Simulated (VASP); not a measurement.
# A VASP study of Te (r2SCAN + rVV10): structure first, properties next, part 6 of 7

How well does r2SCAN + rVV10 reproduce what experiment finds for Te? The cell is relaxed first, and properties follow on it. The start is a cell from a database of measured crystal structures.

VASP 6.6.1, plane waves and PAW; the level of theory is named at each step.

Still holding for the runs below: Spin-orbit coupling is off here; with elements this heavy it splits and shifts levels by tenths of an eV or more.

So far, gap on the k-mesh (eV): 0.336 in steps 2, 3, 4, 6 and 8. The relaxed cell has a = 4.483, c = 5.945 Å (conventional setting).

### Step 10. Starting orbitals for the hybrid

This step: r2SCAN; plane waves and PAW (Te) (VASP 6.6.1).

A hybrid converges badly from random orbitals, so a cheap semilocal run writes a WAVECAR on the same mesh first.

Input file INCAR:

```
SYSTEM = Te
PREC = Accurate
ENCUT = 400
EDIFF = 1E-05
NELM = 100
ISMEAR = 0
SIGMA = 0.05
LREAL = .FALSE.
ALGO = Normal
METAGGA = R2SCAN
LASPH = .TRUE.
NBANDS = 15
LORBIT = 11
LWAVE = .TRUE.
LCHARG = .FALSE.
KPAR = 2
```

Input file POSCAR:

```
Te
1.0
    4.4833029524      0.0000000000      0.0000000000
   -2.2416514762      3.8826542496      0.0000000000
    0.0000000000      0.0000000000      5.9449296644
Te
3
Direct
    0.2646617998      0.0000000000      0.3333333333
    0.0000000000      0.2646617998      0.6666666667
    0.7353382002      0.7353382002      0.0000000000
```

Input file KPOINTS:

```
Automatic mesh
0
Gamma
4 4 3
0 0 0
```

The projector-augmented-wave data sets are Te (PBE family, release 64).

Launch:

```
$ mpirun -np 2 vasp_std
```

Log:

```text
[banner, memory and clock lines left out]
running    2 mpi-ranks, on    1 nodes
 distrk:  each k-point on    1 cores,    2 groups
 distr:  one band on    1 cores,    1 groups

 POSCAR found type information on POSCAR Te
 POSCAR found :  1 types and       3 ions
 [... a notice as in an earlier step ...]

 LDA part: xc-table for (None), standard interpolation
 POSCAR, INCAR and KPOINTS ok, starting setup
 FFT: planning ... GRIDC
 FFT: planning ... GRID_SOFT
 FFT: planning ... GRID
 WAVECAR not read
 entering main loop
       N       E                     dE             d eps       ncg     rms          rms(c)
DAV:   1    -0.366798905247E+01   -0.36680E+01   -0.57617E+03   270   0.793E+02
DAV:   2    -0.753068816526E+02   -0.71639E+02   -0.68951E+02   361   0.131E+02
DAV:   3    -0.792162332980E+02   -0.39094E+01   -0.38929E+01   312   0.354E+01
DAV:   4    -0.792761387413E+02   -0.59905E-01   -0.59896E-01   379   0.532E+00
DAV:   5    -0.792770768805E+02   -0.93814E-03   -0.93814E-03   340   0.565E-01    0.988E+00
DAV:   6    -0.761835865573E+02    0.30935E+01   -0.48421E-01   298   0.508E+00    0.733E+00
DAV:   7    -0.762083174265E+02   -0.24731E-01   -0.10102E-01   361   0.217E+00    0.257E+00
DAV:   8    -0.762047519374E+02    0.35655E-02   -0.17143E-02   298   0.806E-01    0.166E-01
DAV:   9    -0.762048876825E+02   -0.13575E-03   -0.70589E-04   397   0.162E-01    0.112E-01
DAV:  10    -0.762050931896E+02   -0.20551E-03   -0.18589E-04   312   0.103E-01    0.480E-02
DAV:  11    -0.762051238644E+02   -0.30675E-04   -0.58920E-05   354   0.555E-02    0.166E-02
DAV:  12    -0.762051238463E+02    0.18103E-07   -0.46390E-06   184   0.144E-02
   1 F= -.76205124E+02 E0= -.76205124E+02  d E =-.529633E-15
 writing wavefunctions
```

The job ended after 14 s (2 MPI ranks of Intel Xeon 6975P-C (Granite Rapids), shared host; peak memory 0.34 GiB).

Parts of OUTCAR (step 10):

```text
   k-points           NKPTS =      9   k-points in BZ     NKDIM =      9   number of bands    NBANDS=     15

   NELECT =      18.0000    total number of electrons

 E-fermi :   5.5753

 k-point     1 :       0.0000    0.0000    0.0000
  band No.  band energies     occupation
    ...
      5       2.7180      2.00000
      6       2.7180      2.00000
      7       3.8842      2.00000
      8       3.8842      2.00000
      9       4.7648      2.00000
     10       6.7228      0.00000
     11       6.7228      0.00000
     12       7.3737      0.00000
     13      10.9523      0.00000
     14      10.9523      0.00000
    ...

  Total        0.5474864      0.5474864      0.2632863      0.0000000      0.0000000      0.0000000
  in kB        8.4763800      8.4763800      4.0762927      0.0000000      0.0000000      0.0000000
  external PRESSURE =       7.0096842 kB  Pullay stress =       0.0000000 kB

 POSITION                                       TOTAL-FORCE (eV/Angst)
 -----------------------------------------------------------------------------------
      1.18656      0.00000      1.98164        -0.041390      0.000000      0.000000
     -0.59328      1.02759      3.96329         0.020695     -0.035845     -0.000000
      1.64837      2.85506      0.00000         0.020695      0.035845      0.000000
 -----------------------------------------------------------------------------------
    total drift:                                0.000000      0.000000      0.000000

  FREE ENERGIE OF THE ION-ELECTRON SYSTEM (eV)
  ---------------------------------------------------
  free  energy   TOTEN  =       -76.2051238463 eV

  energy  without entropy=      -76.2051238463  energy(sigma->0) =      -76.20512385

[... 7 parts as in an earlier step ...]

[... 9 further parts left out ...]
```

A gap read on the k-mesh alone can miss the band edges.

Numbers from this step:

```yaml
scf_cycles: 12
bands: 15
irreducible_k_points: 9
free_energy_toten: -76.2051 eV
fermi_energy: 5.575 eV
pressure: 0.7010 GPa
valence_top_at_k: 0.25, 0.25, 0.3333
conduction_bottom_at_k: 0, 0, 0.3333
least_direct_gap_at_k: 0.25, 0.25, 0.3333
gap_on_the_k_mesh: 1.007 eV
least_direct_gap_on_the_k_mesh: 1.202 eV
```

### Step 11. Band structure (HSE06)

This step: HSE06; plane waves and PAW (Te) (VASP 6.6.1).

HSE06 mixes in a quarter of exact exchange at short range, at far higher cost; in semiconductors this cures much of the gap error, while metals seldom gain.

Input file INCAR:

```
SYSTEM = Te
PREC = Accurate
ENCUT = 400
EDIFF = 1E-06
NELM = 100
ISMEAR = 0
SIGMA = 0.05
LREAL = .FALSE.
ALGO = Normal
LHFCALC = .TRUE.
AEXX = 0.25
GGA = PE
HFSCREEN = 0.2
LASPH = .TRUE.
NBANDS = 15
PRECFOCK = Fast
LORBIT = 11
LWAVE = .FALSE.
LCHARG = .FALSE.
KPAR = 2
```

POSCAR is that of step 10.

KPOINTS is that of step 10.

Input file KPOINTS_OPT:

```
Line mode
6
Line-mode
Reciprocal
  0.00000000   0.00000000   0.00000000 GAMMA
  0.50000000   0.00000000   0.00000000 M

  0.50000000   0.00000000   0.00000000 M
  0.33333333   0.33333333   0.00000000 K

  0.33333333   0.33333333   0.00000000 K
  0.00000000   0.00000000   0.00000000 GAMMA

  0.00000000   0.00000000   0.00000000 GAMMA
  0.00000000   0.00000000   0.50000000 A

  0.00000000   0.00000000   0.50000000 A
  0.50000000   0.00000000   0.50000000 L

  0.50000000   0.00000000   0.50000000 L
  0.33333333   0.33333333   0.50000000 H

  0.33333333   0.33333333   0.50000000 H
  0.00000000   0.00000000   0.50000000 A

  0.50000000   0.00000000   0.50000000 L
  0.50000000   0.00000000   0.00000000 M

  0.33333333   0.33333333   0.00000000 K
  0.33333333   0.33333333   0.50000000 H
```

The WAVECAR or CHGCAR of an earlier step is read.

Launch:

```
$ mpirun -np 2 vasp_std
```

Log:

```text
[banner, memory and clock lines left out]
running    2 mpi-ranks, on    1 nodes
 distrk:  each k-point on    1 cores,    2 groups
 distr:  one band on    1 cores,    1 groups

 POSCAR found type information on POSCAR Te
 POSCAR found :  1 types and       3 ions
 LDA part: xc-table for (Slater+PW92), standard interpolation
 found WAVECAR, reading the header
 POSCAR, INCAR and KPOINTS ok, starting setup
 FFT: planning ... GRIDC
 FFT: planning ... GRID_SOFT
 FFT: planning ... GRID
 reading WAVECAR
 the WAVECAR file was read successfully
 initial charge from wavefunction
 entering main loop
       N       E                     dE             d eps       ncg     rms          rms(c)
DAV:   1    -0.118744039594E+02   -0.11874E+02   -0.27646E+00   291   0.105E+01    0.215E+01
DAV:   2    -0.118912794109E+02   -0.16875E-01   -0.62527E-02   412   0.206E+00    0.151E+01
DAV:   3    -0.118904873598E+02    0.79205E-03   -0.83253E-04   347   0.173E-01    0.928E+00
DAV:   4    -0.118901073033E+02    0.38006E-03   -0.11924E-04   419   0.711E-02    0.551E+00
DAV:   5    -0.118899811712E+02    0.12613E-03   -0.51211E-05   419   0.461E-02    0.323E+00
DAV:   6    -0.118899432272E+02    0.37944E-04   -0.18182E-05   412   0.274E-02    0.189E+00
DAV:   7    -0.118899336010E+02    0.96262E-05   -0.65437E-06   404   0.163E-02    0.110E+00
DAV:   8    -0.118899316891E+02    0.19119E-05   -0.22461E-06   326   0.953E-03    0.641E-01
DAV:   9    -0.118899320113E+02   -0.32216E-06   -0.63698E-07   205   0.580E-03
   1 F= -.11889932E+02 E0= -.11889932E+02  d E =-.177977E-12
 Start KPOINTS_OPT (optional k-point list driver)
k-point batch [1-9\54]
       N       E                     dE             ncg
DAV:   1     0.629972882772E+03   -0.20650E+04      270
DAV:   2    -0.336198674729E+02   -0.66359E+03      347
DAV:   3    -0.114657520381E+03   -0.81038E+02      326
DAV:   4    -0.117020615477E+03   -0.23631E+01      412
DAV:   5    -0.117046873669E+03   -0.26258E-01      340
DAV:   6    -0.117047167174E+03   -0.29350E-03      405
DAV:   7    -0.117047170989E+03   -0.38154E-05      278
DAV:   8    -0.117047171073E+03   -0.84445E-07      247
[...]
k-point batch [46-54\54]
       N       E                     dE             ncg
DAV:   1     0.545514593546E+03   -0.37398E+04      270
DAV:   2    -0.866090659088E+02   -0.63212E+03      354
DAV:   3    -0.152875469384E+03   -0.66266E+02      312
DAV:   4    -0.154818665718E+03   -0.19432E+01      412
DAV:   5    -0.154841216862E+03   -0.22551E-01      326
DAV:   6    -0.154841469611E+03   -0.25275E-03      391
DAV:   7    -0.154841472883E+03   -0.32722E-05      248
DAV:   8    -0.154841472965E+03   -0.81914E-07      254
```

Elapsed: 3.8 min, on 2 MPI ranks; peak memory 0.6 GiB; 7.3 min of CPU time.

From OUTCAR (step 11):

```text
   k-points           NKPTS =      9   k-points in BZ     NKDIM =     48   number of bands    NBANDS=     15

   NELECT =      18.0000    total number of electrons

  exchange ACFDT corr.  =         0.00000000  see jH, gK, PRB 81, 115126

 E-fermi :   5.3040

 k-point     1 :       0.0000    0.0000    0.0000
  band No.  band energies     occupation
    ...
      5       2.3970      2.00000
      6       2.3970      2.00000
      7       3.5148      2.00000
      8       3.5148      2.00000
      9       4.4637      2.00000
     10       6.9037      0.00000
     11       6.9037      0.00000
     12       7.6052      0.00000
     13      11.0065      0.00000
     14      11.0065      0.00000
    ...

 POSITION                                       TOTAL-FORCE (eV/Angst)
 -----------------------------------------------------------------------------------
      1.18656      0.00000      1.98164        -0.293371     -0.000000     -0.000000
     -0.59328      1.02759      3.96329         0.146685     -0.254066      0.000000
      1.64837      2.85506      0.00000         0.146685      0.254066      0.000000
 -----------------------------------------------------------------------------------
    total drift:                               -0.000001     -0.000002     -0.000000

  FREE ENERGIE OF THE ION-ELECTRON SYSTEM (eV)
  ---------------------------------------------------
  free  energy   TOTEN  =       -11.8899320113 eV

  energy  without entropy=      -11.8899320113  energy(sigma->0) =      -11.88993201

[... 8 parts as in an earlier step ...]

[... 8 further parts left out ...]
```

The k-mesh is coarse for exact exchange; levels may shift by about 0.1 eV on a finer one.

This step gave:

| Item | Value |
| --- | --- |
| SCF cycles | 9 |
| free energy (TOTEN) | -11.89 eV |
| Fermi energy | 5.304 eV |
| least gap on mesh and path | 0.6101 eV |
| least direct gap on mesh and path | 0.6258 eV |
| valence top at k | 0.3667, 0.2667, 0.5 |
| conduction bottom at k | 0.3333, 0.3333, 0.5 |
| least direct gap at k | 0.3333, 0.3333, 0.5 |

The electronic bands at the labelled points (eV, zero at the valence-band top; v1 is the highest filled band, c1 the lowest empty one):

```
          point     v4     v3     v2     v1    c1    c2    c3    c4
              Γ  -2.96  -1.84  -1.84  -0.89  1.55  1.55  2.25  5.65
0.60 of the way  -3.82  -2.16  -1.10  -0.92  1.41  1.63  3.03  4.22
              M  -3.86  -3.76  -1.16  -0.94  1.40  1.52  3.64  4.46
0.40 of the way  -3.74  -3.67  -1.79  -1.71  2.03  2.38  4.20  4.32
              K  -3.30  -3.30  -3.07  -2.86  3.50  3.50  3.87  5.54
0.40 of the way  -3.36  -2.29  -1.85  -1.82  2.36  2.54  2.85  4.93
              Γ  -2.96  -1.84  -1.84  -0.89  1.55  1.55  2.25  5.65
0.40 of the way  -2.70  -1.73  -1.69  -0.93  1.29  1.33  1.85  5.26
              A  -2.87  -1.53  -1.20  -1.20  1.00  1.06  1.06  4.72
0.40 of the way  -3.21  -2.12  -1.93  -1.44  1.58  2.07  2.65  5.19
              L  -3.92  -2.59  -2.23  -0.21  1.26  2.52  3.17  5.29
0.60 of the way  -4.94  -1.40  -1.02  -0.06  1.11  2.06  2.49  5.82
              H  -5.43  -1.12  -0.02  -0.02  0.61  1.99  1.99  6.61
0.60 of the way  -3.68  -2.20  -1.91  -1.01  1.23  2.54  2.76  5.38
              A  -2.87  -1.53  -1.20  -1.20  1.00  1.06  1.06  4.72
      jump to L  -3.92  -2.59  -2.23  -0.21  1.26  2.52  3.17  5.29
0.40 of the way  -3.84  -2.07  -2.01  -1.39  1.84  2.60  2.97  4.72
              M  -3.86  -3.76  -1.16  -0.94  1.40  1.52  3.64  4.46
      jump to K  -3.30  -3.30  -3.07  -2.86  3.50  3.50  3.87  5.54
0.40 of the way  -4.24  -3.06  -1.98  -1.48  2.65  3.27  3.27  5.87
              H  -5.43  -1.12  -0.02  -0.02  0.61  1.99  1.99  6.61
```

The electronic bands as a text plot (rows in eV, shown from -8.0 to 4.0 only):

```
    3.8 |     ++++  ++++                                  ++++
    3.3 |           ++++                +++             +    ++
    2.8 |    +     +  +++            +++   +     ++++    +    ++
    2.3 |++++     +     +++++++      +  ++++++ ++       + +     +
    1.8 |+   +++ +       ++  + +   ++++++    ++      +  ++++   +
    1.3 | +++++++          ++ +++++++    ++++  +++++++++   ++   +
    0.8 |                        ++          ++       ++
    0.3 |
   -0.2 |                                ********               *
   -0.7 |********          *****        *      ****     *   *  **
   -1.2 | ********       ****   ********    ************ **** **
   -1.7 |**       *     **************     *     *******  *   * *
   -2.2 |    *     *    *            ******        **   **   * *
   -2.7 |*          ****     ********   ***          ***  *  *
   -3.2 |**   **    **  ********** ***               *     *  *
   -3.7 | **********  **   **  **    ******        **   ******
   -4.2 |    *           ****    ****   ***      **  ****     *
   -4.7 |  ** *************          *     **  ******    *******
   -5.2 |    *******  ***             **    *******       *******
   -5.7 |                               *   *****        *     **
   -6.2 |                                ***            *
   -6.7 |
   -7.2 |
   -7.7 |
         Γ      M   K        Γ    A       L   H       A|L  M|K  H
```

Force by atom:

```
atom  x (eV/Å)  y (eV/Å)  z (eV/Å)   size
 Te1    -0.293     0.000     0.000  0.293
 Te2     0.147    -0.254     0.000  0.293
 Te3     0.147     0.254     0.000  0.293
```

The gap moves by +0.30 eV against r2SCAN with rVV10, which ran on another mesh.

(Continued in part 7 of 7.)

[Lines on the potential files, build, host, timing and source positions are cut from VASP's logs without a mark.]

[Logs are printed without paths, hosts, clocks, repeated set-up lines and the standing remarks that a program may print on its own settings, such as how far it seeks lower states.]

[Hosts, paths, dates, database ids (printed as entryN), source tags and the programs' standing remarks are cut or masked in the printed files.]

[A measured line is paired with the nearest computed mode of its activity, which favours agreement.]

[In band tables of VASP the shares of atoms and orbitals are scaled to a sum of 1 inside the atoms' spheres.]
